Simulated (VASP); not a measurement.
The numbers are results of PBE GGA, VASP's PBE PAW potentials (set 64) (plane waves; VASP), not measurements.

VASP ran on this input.

### POSCAR
```
Lu
1
    1.6958198922    -3.0075132176     0.0000000000
    1.8175257591     3.0777801306     0.0000000000
    0.0000000000     0.0000000000     5.4844236884
Lu
2
Direct
  0.3333330000   0.6666670000   0.2500000000
  0.6666670000   0.3333330000   0.7500000000
```

### INCAR
```
SYSTEM  =  Lu
PREC  =  Accurate; ENCUT  =  480; LREAL  =  .FALSE.
LASPH  =  .TRUE.
EDIFF  =  1E-7; NELM  =  100; ALGO  =  Normal
LMAXMIX  =  6
ISMEAR  =  1; SIGMA  =  0.1
GGA  =  PE
ISIF  =  2
LWAVE  =  .FALSE.; LCHARG  =  .FALSE.
```

KPOINTS:
```
Automatic mesh
0
Gamma
12 12 6
0 0 0
```

POTCAR, in this order: Lu_3 (PBE.64 set). Program: vasp_std.

Output of the run:

**OSZICAR**
```
       N       E                     dE             d eps       ncg     rms          rms(c)
DAV:   1     0.435424724046E+02    0.43542E+02   -0.84677E+03 13683   0.143E+03
DAV:   2    -0.658198550164E+01   -0.50124E+02   -0.48916E+02 13174   0.706E+02
DAV:   3    -0.880351356408E+01   -0.22215E+01   -0.21082E+01 13619   0.624E+01
DAV:   4    -0.889882557234E+01   -0.95312E-01   -0.90934E-01 14268   0.101E+01
DAV:   5    -0.890208667658E+01   -0.32611E-02   -0.32270E-02 13055   0.169E+00    0.252E+01
DAV:   6    -0.889045541620E+01    0.11631E-01   -0.34477E-02 12898   0.429E+00    0.150E+01
DAV:   7    -0.889770502742E+01   -0.72496E-02   -0.64657E-02 12437   0.567E+00    0.379E-01
DAV:   8    -0.889757888221E+01    0.12615E-03   -0.45430E-03 12860   0.969E-01    0.104E-01
DAV:   9    -0.889758930957E+01   -0.10427E-04   -0.20620E-04 13969   0.225E-01    0.303E-02
DAV:  10    -0.889758468992E+01    0.46196E-05   -0.20753E-05 13656   0.725E-02    0.338E-02
DAV:  11    -0.889758519731E+01   -0.50739E-06   -0.13905E-06 12831   0.157E-02    0.271E-03
DAV:  12    -0.889758536556E+01   -0.16825E-06   -0.39678E-08  7468   0.558E-03    0.107E-03
DAV:  13    -0.889758536718E+01   -0.16125E-08   -0.19810E-08  6783   0.827E-03
   1 F= -.88975854E+01 E0= -.88977588E+01  d E =0.520287E-03
```

**OUTCAR**
```
------------------------ aborting loop because EDIFF is reached ----------------------------------------
  FORCE on cell =-STRESS in cart. coord.  units (eV):
  Direction    XX          YY          ZZ          XY          YZ          ZX
  --------------------------------------------------------------------------------------
  Total        0.0599545      0.0804104      0.0055133     -0.5169848      0.0000000      0.0000000
  in kB        1.6390895      2.1983326      0.1507283    -14.1337936      0.0000000      0.0000000
  external PRESSURE =       1.3293835 kB  Pullay stress =       0.0000000 kB
  volume of cell :       58.60
      direct lattice vectors                 reciprocal lattice vectors
     1.695819892 -3.007513218  0.000000000     0.288030808 -0.170091231  0.000000000
     1.817525759  3.077780131  0.000000000     0.281454953  0.158701516  0.000000000
     0.000000000  0.000000000  5.484423688     0.000000000  0.000000000  0.182334564
 POSITION                                       TOTAL-FORCE (eV/Angst)
 -----------------------------------------------------------------------------------
      1.77696      1.04935      1.37111         0.055390      0.000037      0.000000
      1.73639     -0.97908      4.11332        -0.055390     -0.000037      0.000000
 -----------------------------------------------------------------------------------
    total drift:                               -0.000000      0.000000      0.000000
  FREE ENERGIE OF THE ION-ELECTRON SYSTEM (eV)
  ---------------------------------------------------
  free  energy   TOTEN  =        -8.8975853672 eV

  energy  without entropy=       -8.8981056539  energy(sigma->0) =       -8.89775880
```
(Selected blocks of OUTCAR.)

### OUTCAR
```
 val. band max:        2.7926892115   @ k =   0.2500   0.3333   0.5000

 cond. band min:       2.7988976425   @ k =   0.4167   0.5000   0.3333


 Fermi energy:         2.7959488610

 k-point     1 :       0.0000    0.0000    0.0000
  band No.  band energies     occupation
      1     -24.2404      2.00000
      2     -23.8268      2.00000
      3     -23.8137      2.00000
      4     -23.7437      2.00000
      5     -23.7290      2.00000
      6     -23.7003      2.00000
      7      -3.2341      2.00000
      8       0.4079      2.00000
      9       3.4784     -0.00000
     10       4.6981     -0.00000
     11       5.3101      0.00000
     12       5.4233      0.00000
     13       5.5152      0.00000

 k-point     2 :       0.0833    0.0000    0.0000
  band No.  band energies     occupation
      1     -24.2288      2.00000
      2     -23.8391      2.00000
      3     -23.8331      2.00000
      4     -23.7554      2.00000
      5     -23.7452      2.00000
      6     -23.7057      2.00000
      7      -3.0625      2.00000
      8       0.5826      2.00000
      9       3.3538     -0.00000
     10       4.6843     -0.00000
     11       4.9561      0.00000
     12       5.5799      0.00000
     13       5.7886      0.00000

 k-point     3 :       0.1667    0.0000    0.0000
  band No.  band energies     occupation
      1     -24.1955      2.00000
      2     -23.9013      2.00000
      3     -23.8572      2.00000
      4     -23.8200      2.00000
      5     -23.7562      2.00000
      6     -23.7221      2.00000
      7      -2.5667      2.00000
      8       1.0637      2.00000
      9       3.0386     -0.00320
     10       4.0252     -0.00000
     11       5.1249      0.00000
     12       5.3836      0.00000
     13       5.5712      0.00000

 k-point     4 :       0.2500    0.0000    0.0000
  band No.  band energies     occupation
      1     -24.1451      2.00000
      2     -23.9887      2.00000
      3     -23.9076      2.00000
...
```

The compound is Lu in the hcp structure. This cell was strained or had an atom moved on purpose.
